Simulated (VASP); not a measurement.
A cell of Sc (hcp) near equilibrium:

```yaml
crystal:
  lattice:
    - [1.65851, -2.87262, 0.00000]
    - [1.65851, 2.87262, 0.00000]
    - [0.00000, 0.00000, 5.16218]
  atoms:
    - { symbol: Sc, position: [0.33333, 0.66667, 0.25000] }
    - { symbol: Sc, position: [0.66667, 0.33333, 0.75000] }
```

The numbers are results of PBE GGA, VASP's PBE PAW potentials (set 64) (plane waves; VASP), not measurements.

| run | ΔE (meV/atom) | σxx | σyy | σzz | largest shear component, with its sign (GPa) | largest force (eV/Å) |
|---|---|---|---|---|---|---|
| as it is | 0.0 | 0.03 | 0.03 | 0.10 | 0.00 | 0.000 |
| after one change | 8.4 | -0.04 | 0.02 | 0.31 | -0.84 | 0.221 |
Stress is in GPa, positive when the cell is compressed.

**Question.** Which change was made?
A) biaxial strain of +1.5 % in the xy plane
B) uniaxial strain of -2.0 % along y
C) biaxial strain of -0.5 % in the yz plane
D) atom 1 (Sc) moved by -0.150 Å along x

**Answer.** D, atom 1 (Sc) moved by -0.150 Å along x

The compound is Sc in the hcp structure.
